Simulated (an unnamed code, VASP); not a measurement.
# TeMoS: VASP beside the unnamed code

File INCAR:

```
PREC = Accurate
ENCUT = 520
EDIFF = 1E-6
ISMEAR = 0
SIGMA = 0.1
LREAL = F
LASPH = T
NELM = 150
ALGO = Fast
ISIF = 2
LWAVE = F
LCHARG = F
ISPIN = 2
MAGMOM = 1 0 0
LORBIT = 11
LMAXMIX = 4
LDIPOL = T
IDIPOL = 3
DIPOL = 0.5 0.5 0.500
GGA = PE
IVDW = 12
NBANDS = 24
```

KPOINTS

```
Automatic mesh
0
Gamma
  6 6 1
```

The input POSCAR:

```
TeMoS
1.0
    3.5581462400      0.0000000000      0.0000000000
   -1.7790731200      3.0814450342      0.0000000000
    0.0000000000      0.0000000000     32.0000000000
Mo S Te
1 1 1
Direct
    0.0000000000      0.0000000000      0.5000000000
    0.3333333333      0.6666666667      0.5521947692
    0.3333333333      0.6666666667      0.4478052308
```

Input for the unnamed code:

```yaml
crystal:
  lattice:
    - [3.55814624, 0.0, 0.0]
    - [-1.77907312, 3.0814450342, 0.0]
    - [0.0, 0.0, 32.0]
  atoms:
    - { symbol: Mo, position: [0.0, 0.0, 0.5], spin: 1.0 }
    - { symbol: S, position: [0.3333333333, 0.6666666667, 0.5521947692] }
    - { symbol: Te, position: [0.3333333333, 0.6666666667, 0.4478052308] }
  periodic: [true, true, false]
basis:
  ecutwfc: 420
kpoints:
  mp_grid: { grid: [6, 6, 1] }
hamiltonian:
  xc: pbe
  dispersion: d3bj
scf:
  occupations: { method: gaussian, width: 0.1 }
  lower_state_search: "off"
output:
  forces: true
  stress: true
  eigenvalues: true
  populations: true
magnetization:
  spin_polarized: true
```

The cell was built by a generator and needn't be a form met in nature.

Alike in both runs: task single point; functional PBE; dispersion D3(BJ); k mesh 6 × 6 × 1; occupations gaussian, width 0.1 eV; collinear spin.

|  | VASP | unnamed code |
| --- | --- | --- |
| version | VASP 6.6.1 | unnamed code |
| potentials or method | VASP PAW PBE potentials, release 64 (Mo_sv, S, Te) | scalar-relativistic, plane waves, PAW |
| plane-wave cutoff (eV) | 520 | 420 |
| valence electrons in the cell | 26 | 36 |

The unnamed code gave:

```
gap on the k mesh at the Fermi level (eV) : 0.83
least direct gap on the mesh (eV)         : 0.98
rms of the force components (eV/Å)        : 1.731
net moment per atom (μB)                  : 0.00
```

What did VASP give for the same quantities?

gap on the k mesh at the Fermi level (eV): 0.83; least direct gap on the mesh (eV): 0.98; rms of the force components (eV/Å): 1.742; net moment per atom (μB): 0.00.

Atom by atom the forces differ by 0.012 eV/Å (rms over components). With one functional, cell and mesh, what is left measures potentials, basis and numerics. The two sets of potentials don't hold the same shells in valence. The unnamed code warned: «seeded_moment_not_kept».

Caveats: spin-orbit coupling is left out, which moves the levels of the heavy elements. PBE gaps usually lie below the measured ones, often by a third to a half.

How long it took:

- unnamed code: 25 s of wall time on 1 thread of an Arm Neoverse V1, started by `dft run input.yaml --threads 1 --pin off --max-ram 3072MiB --backend cpu --events-out ev --progress --plain --runs-dir out`.

Each time is that of a single run on a host shared with other jobs, which can slow it. A time includes anything else that the run computed. The unnamed code was a development build. These times show the scale of the cost.
